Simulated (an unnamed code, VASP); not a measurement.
# H21C10NO2 (free surface of ionic liquid Pyr13+ acetate at 300 K) in two plane-wave programs, part 2 of 2

Aim: how closely do two programs agree when they are given the same cell, functional and k mesh? The cell is taken from a series of runs on this material, whose earlier steps may have relaxed, scaled, displaced or heated it; both programs get it as it stands.

VASP 6.6.1 and the unnamed code.

So far: Set-up; VASP: single point, PBE with D3(BJ); the unnamed code: single point, PBE with D3(BJ).

## Step 4: Differences

Known differences besides the potentials themselves: fixed occupations in the unnamed code, narrow Gaussian smearing in VASP; the cutoff is 420 eV in the unnamed code and 520 eV in VASP (PREC = Accurate, projectors in real space). Total energies have different zeros and are not compared.

Both answers:

| quantity | unnamed code | VASP | difference |
| --- | --- | --- | --- |
| gap on the k mesh (eV) | 2.771 | 2.776 | -0.005 |

Forces on 10 of the 136 atoms, those with the largest forces and the largest differences (eV/Å; atoms numbered as in POSCAR):

| atom | unnamed code x, y, z | VASP x, y, z |
| --- | --- | --- |
| C10 | 0.874, -2.639, 0.834 | 0.862, -2.626, 0.840 |
| C14 | 0.493, 2.835, -0.928 | 0.486, 2.866, -0.929 |
| C23 | -2.772, -0.760, 0.205 | -2.793, -0.753, 0.203 |
| C30 | -0.593, -4.990, -0.019 | -0.602, -4.956, -0.016 |
| C40 | -2.821, -1.430, 1.206 | -2.844, -1.325, 0.965 |
| H66 | -3.038, 2.447, -0.553 | -3.044, 2.454, -0.553 |
| H112 | -0.306, 3.859, -0.094 | -0.307, 3.858, -0.093 |
| O132 | -2.404, -0.489, 0.165 | -2.756, -0.569, 0.082 |
| O133 | -0.435, 0.499, 0.708 | -0.501, 0.816, 0.851 |
| O135 | 0.892, 0.159, 0.371 | 1.161, 0.084, 0.580 |

The forces differ by 54 meV/Å r.m.s., which is 6.3 % of the r.m.s. force of 0.864 eV/Å (both taken over all components). A gap on the mesh is an upper bound, since the band edges may lie between its points. Where the cell holds vacuum, a pressure given here is an average over it and none of the material.

## Step 5: Results

```json
{
  "r.m.s. force difference (single point, PBE with D3(BJ))": "6.3 % of the r.m.s. force"
}
```

In words: The r.m.s. force difference is 6.3 % of the r.m.s. force (single point, PBE with D3(BJ)), beyond the 3 % picked in this series as the mark of a large difference. What causes the difference of the single point, PBE with D3(BJ) pair stays open here. How closely two codes agree says nothing of how well the functional describes the real material.

Wall times of the underlying runs (PBE+D3(BJ), H21C10NO2, 136 atoms, k-mesh 1×1×1), on shared hosts:

| program | run | cutoff | hardware | wall time |
| --- | --- | --- | --- | --- |
| VASP | SCF | 520 eV | 1 × NVIDIA H100 80GB HBM3 (shared with other runs) with 1 MPI rank × 3 threads of AMD EPYC 7R13 (Zen 3) | not given |
| unnamed code | SCF and DOS | 420 eV | 4 threads of Intel Xeon Platinum 8488C (Sapphire Rapids) | 17 s |

[Lines on the potential files, build, host, timing and source positions are cut from VASP's logs without a mark.]

[Logs are printed without paths, hosts, clocks, repeated set-up lines and the standing remarks that a program may print on its own settings, such as how far it seeks lower states.]

[Hosts, paths, dates, database ids (printed as entryN), source tags and the programs' standing remarks are cut or masked in the printed files.]

[VASP runs that did not converge can be left out without a line of their own.]
